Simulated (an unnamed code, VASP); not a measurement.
**Cross-check of Mo10N (N/Mo(100)) between VASP and the unnamed code**

One calculation is typed for both programs; each brings its own data sets. How far apart do they land? Of the first pair: The structure shown is the start of the unnamed-code relaxation below; VASP solves that cell, so the two are compared at the walk's first step.

Method: plane waves, with VASP 6.6.1 beside it; PBEsol, in the unnamed code.

**1. Starting point**

The cell holds 22 atoms: 20 Mo and 2 N. Its edges and angles: a = 6.300 Å, b = 6.300 Å, c = 24.553 Å, α = 90.0°, β = 90.0°, γ = 90.0°. Vacuum lies along c.

**2. The unnamed code: relaxation, PBEsol**

The unnamed code runs on its default PAW (the set named soft_2) files.

The two programs are compared at the cell with which this relaxation starts, whose forces are those of its first step.

input.yaml

```yaml
crystal:
  lattice:
    - [6.3, 0.0, 0.0]
    - [0.0, 6.3, 0.0]
    - [0.0, 0.0, 24.5534437742]
  atoms:
    - { symbol: Mo, position: [0.0, 0.0, 0.3665473602] }
    - { symbol: Mo, position: [0.25, 0.25, 0.4306931483] }
    - { symbol: Mo, position: [0.0, 0.0, 0.4921301245] }
    - { symbol: Mo, position: [0.25, 0.25, 0.5582348982] }
    - { symbol: Mo, position: [0.0, 0.0, 0.6130888975] }
    - { symbol: Mo, position: [0.0, 0.5, 0.3665473602] }
    - { symbol: Mo, position: [0.25, 0.75, 0.4306931483] }
    - { symbol: Mo, position: [0.0, 0.5, 0.4921301245] }
    - { symbol: Mo, position: [0.25, 0.75, 0.5582348982] }
    - { symbol: Mo, position: [0.0, 0.5, 0.6130888975] }
    - { symbol: Mo, position: [0.5, 0.0, 0.3665473602] }
    - { symbol: Mo, position: [0.75, 0.25, 0.4306931483] }
    - { symbol: Mo, position: [0.5, 0.0, 0.4921301245] }
    - { symbol: Mo, position: [0.75, 0.25, 0.5582348982] }
    - { symbol: Mo, position: [0.5, 0.0, 0.6130888975] }
    - { symbol: Mo, position: [0.5, 0.5, 0.3665473602] }
    - { symbol: Mo, position: [0.75, 0.75, 0.4306931483] }
    - { symbol: Mo, position: [0.5, 0.5, 0.4921301245] }
    - { symbol: Mo, position: [0.75, 0.75, 0.5582348982] }
    - { symbol: Mo, position: [0.5, 0.5, 0.6130888975] }
    - { symbol: "N", position: [0.25, 0.25, 0.6334526398] }
    - { symbol: "N", position: [0.75, 0.75, 0.6334526398] }
kpoints:
  mp_grid: { grid: [5, 5, 1] }
hamiltonian:
  xc: pbesol
scf:
  occupations: { method: fermi_dirac, width: 0.1 }
  convergence: { dr2_threshold: 1.0e-08 }
efield:
  axis: 3
  dipole_correction: true
  ramp_position: 0.97
  ramp_width: 0.06
relax:
  f_tol: 0.02
  max_steps: 60
  constraints: [{ sites: [0, 1, 5, 6, 10, 11, 15, 16] }]
output:
  bader: true
  dos: { projected: true, e_range: [-8, 4] }
  write_potential: true
  write_density: true
  volumetric_format: npy
```

Started as:

```bash
$ dft run input.yaml --threads 4 --pin off --max-ram 12288MiB --backend cpu --events-out ev --progress --plain --runs-dir out
```

Numbers of over 12 decimals in the logs are rounded to 6 here.

The log of the run:

```text
Engine: dft, aarch64-unknown-linux-gnu
Pseudopotentials: kind: paw
Pseudopotential: Mo, paw, valence charge 14, recommended cutoff 420 eV (normal), Mo.paw
Pseudopotential: N, paw, valence charge 5, recommended cutoff 420 eV (normal), N.paw
Functional definition: PBEsol
  exchange = pbesol_x
  correlation = pbesol_c
Crystal: 22 atoms, lattice volume = 974.526 Å³
Basis set: ecut = 420 eV, 19079 PW (Γ), exchange–correlation on 90×90×360 points (8 copies of the dense FFT grid, shifted against one another)
Bands: 174, of which v1, the nominal top of the filled ones, is band 145 counted from 1 (144 counted from 0)
Symmetry: 16 space group operations
Space group: P4mm (ITA 99), of the structure as read, at distance tolerance 9.9e-5 Å
k-points: 6 of 25
Non-local potential: Mo, projectors of the file, l = 0: 3, l = 1: 2, l = 2: 2, l = 3: 1
Non-local potential: N, projectors of the file, l = 0: 2, l = 1: 2, l = 2: 1
PAW form: soft (Blöchl's): semilocal exchange-correlation on the pseudo side does not see the compensation charge
PAW frozen core: Mo, regenerated for the run's functional, and the local potential with it (the file was generated under x = pbe(κ = 0.804, μ = 0.219515), c = pbe(β = 0.066725))
PAW frozen core: N, regenerated for the run's functional, and the local potential with it (the file was generated under x = pbe(κ = 0.804, μ = 0.219515), c = pbe(β = 0.066725))
PAW one-centre angular grid: Mo, 590 points (default); XC on 64 Gauss nodes
PAW one-centre angular grid: N, 110 points (default); XC on 64 Gauss nodes
Initial density: superposition of atomic densities (neutral atoms: chi_scale 0, normalization atom), corrected by the library's trained network
Initial wavefunctions: pseudopotential atomic-orbital guess
Functional: x = pbesol(κ = 0.804, μ = 0.123457), c = pbesol(β = 0.046)
SCF iter   1: F=—  HF=-98691.822107 eV  |F-HF|=—  |Δ(HF+E_count)|=         —  Δρ=1.02e-2  dr2=1.16e1  ethr=1.77e-3  p=-0.058 e·Å  D=-1.09e-2 V/Å  ΔV_dip=0.27 eV  dr2_dipole=3.86e0  V_vac-E_F(+/−)=4.27/4.00 eV  ⟨swp⟩=9.5  Hψ=5406  notcnv=0
efield: sawtooth ramp at fractional position 0.9700 (set: `efield.ramp_position`, or a place that a band, a saddle search or an elastic batch's reference lends), width 0.0600; the density the first Hamiltonian is built on has a dipole p = -0.058 e·Å; the dipole correction subtracts the counter field D = -1.09e-2 V/Å, which shifts the + side's vacuum level by +0.27 eV against the − side's; the planar-averaged density in the ramp window peaks in size at 1.3e-5 e/Å³
preconditioner: auto → LDOS  [metal: Δε(μ)=0.022 eV  Ē_g=4.362 eV  σ=0.100 eV  W_gap=0.06  n_scr=156 (ndim 8)  ℏωp=13.6 eV  f_vac=0.597  D(μ)=20.41/eV (n_scr^D=110)  β→1.0]
SCF iter   2: F=—  HF=-98691.629999 eV  |F-HF|=—  |Δ(HF+E_count)|=   1.92e-1  Δρ=4.87e-3  dr2=5.84e-1  ethr=1.77e-3  p=0.008 e·Å  D=1.41e-3 V/Å  ΔV_dip=-0.03 eV  dr2_dipole=5.80e-2  V_vac-E_F(+/−)=4.01/4.05 eV  ⟨swp⟩=2.0  Hψ=1515  notcnv=0
SCF iter   3: F=—  HF=-98691.586973 eV  |F-HF|=—  |Δ(HF+E_count)|=   4.30e-2  Δρ=1.93e-3  dr2=9.65e-2  ethr=2.01e-4  p=0.003 e·Å  D=6.42e-4 V/Å  ΔV_dip=-0.02 eV  dr2_dipole=1.44e-2  V_vac-E_F(+/−)=4.04/4.06 eV  ⟨swp⟩=2.0  Hψ=1607  notcnv=0
SCF iter   4: F=—  HF=-98691.578612 eV  |F-HF|=—  |Δ(HF+E_count)|=   8.36e-3  Δρ=2.58e-4  dr2=2.68e-3  ethr=3.33e-5  p=0.008 e·Å  D=1.54e-3 V/Å  ΔV_dip=-0.04 eV  dr2_dipole=8.77e-4  V_vac-E_F(+/−)=4.02/4.06 eV  ⟨swp⟩=2.0  Hψ=1481  notcnv=0
SCF iter   5: F=—  HF=-98691.578631 eV  |F-HF|=—  |Δ(HF+E_count)|=   1.89e-5  Δρ=6.95e-5  dr2=1.11e-4  ethr=9.23e-7  p=0.010 e·Å  D=1.91e-3 V/Å  ΔV_dip=-0.05 eV  dr2_dipole=3.58e-5  V_vac-E_F(+/−)=4.02/4.06 eV  ⟨swp⟩=2.2  Hψ=1567  notcnv=0
SCF iter   6: F=—  HF=-98691.578662 eV  |F-HF|=—  |Δ(HF+E_count)|=   3.09e-5  Δρ=3.12e-5  dr2=2.01e-5  ethr=3.81e-8  p=0.012 e·Å  D=2.20e-3 V/Å  ΔV_dip=-0.05 eV  dr2_dipole=9.08e-7  V_vac-E_F(+/−)=4.02/4.07 eV  ⟨swp⟩=2.5  Hψ=1454  notcnv=0
SCF iter   7: F=—  HF=-98691.578189 eV  |F-HF|=—  |Δ(HF+E_count)|=   4.72e-4  Δρ=1.52e-5  dr2=6.39e-6  ethr=6.94e-9  p=0.013 e·Å  D=2.38e-3 V/Å  ΔV_dip=-0.06 eV  dr2_dipole=4.24e-7  V_vac-E_F(+/−)=4.01/4.07 eV  ⟨swp⟩=2.8  Hψ=1495  notcnv=0
SCF iter   8: F=—  HF=-98691.578189 eV  |F-HF|=—  |Δ(HF+E_count)|=   1.78e-7  Δρ=7.03e-6  dr2=1.41e-6  ethr=2.20e-9  p=0.013 e·Å  D=2.48e-3 V/Å  ΔV_dip=-0.06 eV  dr2_dipole=1.77e-7  V_vac-E_F(+/−)=4.01/4.07 eV  ⟨swp⟩=2.7  Hψ=1508  notcnv=0
SCF iter   9: F=—  HF=-98691.578190 eV  |F-HF|=—  |Δ(HF+E_count)|=   5.55e-7  Δρ=2.63e-6  dr2=1.92e-7  ethr=4.87e-10  p=0.014 e·Å  D=2.55e-3 V/Å  ΔV_dip=-0.06 eV  dr2_dipole=7.56e-9  V_vac-E_F(+/−)=4.01/4.08 eV  ⟨swp⟩=2.7  Hψ=1655  notcnv=0
[...]
k-point 1: bands = [... 141 lower, 4.1961, 4.2278, 4.2584, 4.2968, 4.5026, 4.6887, 4.7462, 4.7799, ... 25 higher]
  k-point 2: bands = [... 141 lower, 3.8890, 3.9777, 4.4238, 4.4251, 4.5841, 4.6891, 4.6931, 4.7098, ... 25 higher]
  k-point 5: bands = [... 141 lower, 4.0002, 4.0750, 4.1916, 4.2696, 4.2848, 4.3379, 4.3481, 4.4746, ... 25 higher]
--- Relaxed structure (5 steps of the walk, 5 accepted, 0 SCFs on fresh bases) ---
  F+E_penalty+E_count = -98693.35741934 eV   max|allowed force component| = 1.173e-2 eV/Å
  atoms:
    - { symbol: Mo, position: [0.0, 0.0, 0.3665473602] }
    - { symbol: Mo, position: [0.250000, 0.250000, 0.4306931483] }
    - { symbol: Mo, position: [0, 0, 0.492696] }
    - { symbol: Mo, position: [0.250000, 0.250000, 0.553281] }
    - { symbol: Mo, position: [0, 0, 0.620341] }
    - { symbol: Mo, position: [0.0, 0.500000, 0.3665473602] }
    - { symbol: Mo, position: [0.250000, 0.750000, 0.4306931483] }
    - { symbol: Mo, position: [0, 0.500000, 0.492696] }
    - { symbol: Mo, position: [0.250000, 0.750000, 0.559500] }
    - { symbol: Mo, position: [0, 0.500000, 0.620341] }
    - { symbol: Mo, position: [0.500000, 0.0, 0.3665473602] }
    - { symbol: Mo, position: [0.750000, 0.250000, 0.4306931483] }
    - { symbol: Mo, position: [0.500000, 0, 0.492696] }
    - { symbol: Mo, position: [0.750000, 0.250000, 0.559500] }
    - { symbol: Mo, position: [0.500000, 0, 0.620341] }
    - { symbol: Mo, position: [0.500000, 0.500000, 0.3665473602] }
    - { symbol: Mo, position: [0.750000, 0.750000, 0.4306931483] }
    - { symbol: Mo, position: [0.500000, 0.500000, 0.492696] }
    - { symbol: Mo, position: [0.750000, 0.750000, 0.553281] }
    - { symbol: Mo, position: [0.500000, 0.500000, 0.620341] }
    - { symbol: N, position: [0.250000, 0.250000, 0.636041] }
    - { symbol: N, position: [0.750000, 0.750000, 0.636041] }
--- Bader charges: 22 sites ---
  site symbol  charge [e]  shift [e]
     0     Mo     -0.0741     0.0000
     1     Mo      0.0596     0.0000
     2     Mo      0.0544     0.0000
     3     Mo      0.3056     0.0005
     4     Mo      0.4739     0.0003
     5     Mo     -0.0741     0.0000
     6     Mo      0.0445     0.0000
     7     Mo      0.0543     0.0000
     8     Mo      0.0983     0.0002
     9     Mo      0.4739     0.0003
    10     Mo     -0.0741     0.0000
    11     Mo      0.0445     0.0000
    12     Mo      0.0543     0.0000
    13     Mo      0.0983     0.0002
    14     Mo      0.4739     0.0003
    15     Mo     -0.0741     0.0000
    16     Mo      0.0596     0.0000
    17     Mo      0.0543     0.0000
    18     Mo      0.3055     0.0005
    19     Mo      0.4739     0.0003
    20      N     -1.4163     0.0001
    21      N     -1.4163     0.0001
  estimated error of the sums over rays = 9.3e-4 e
```

Elapsed: 3.6 min, on 4 threads of Arm Neoverse V2, shared host; peak memory 3.7 GiB.

(Continued in part 2 of 3.)

[Lines on the potential files, build, host, timing and source positions are cut from VASP's logs without a mark.]

[Logs are printed without paths, hosts, clocks, repeated set-up lines and the standing remarks that a program may print on its own settings, such as how far it seeks lower states.]

[Hosts, paths, dates, database ids (printed as entryN), source tags and the programs' standing remarks are cut or masked in the printed files.]

[VASP runs that did not converge can be left out without a line of their own.]
